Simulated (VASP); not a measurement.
Data:

```
Ca3AsN
1.0
    4.77390     0.00000     0.00000
    0.00000     4.77390     0.00000
    0.00000     0.00000     4.77390
Ca As N
3 1 1
Direct
  0.50000   0.50000   0.00000
  0.00000   0.50000   0.50000
  0.50000   0.00000   0.50000
  0.00000   0.00000   0.00000
  0.50000   0.50000   0.50000
```

Level of theory: HSE06 screened hybrid, VASP's PBE PAW potentials (set 64) (plane waves; VASP). Run with 500 eV cut-off, 4×4×4 Γ-centred mesh, Gaussian smearing of 0.050 eV, potentials Ca_sv As N.

### Question
Estimate the energy per atom (σ→0), band gap (over the mesh, the named points and PBE's band edges) with the smallest direct gap where there is one.

### Answer

```
Quantity                                                                             Value
--------------------------------------------------------------------------  --------------
band gap (over the mesh, the named points and PBE's band edges)                    1.54 eV
smallest direct gap (over the mesh, the named points and PBE's band edges)         1.54 eV
energy per atom (σ→0)                                                       -5.424 eV/atom
```

Total energies compare only between runs with the same potentials, cut-off and functional.

The structure comes from a computed database's Ca3AsN entry (Pm-3m); how it stands against other phases isn't given here. It was relaxed first.
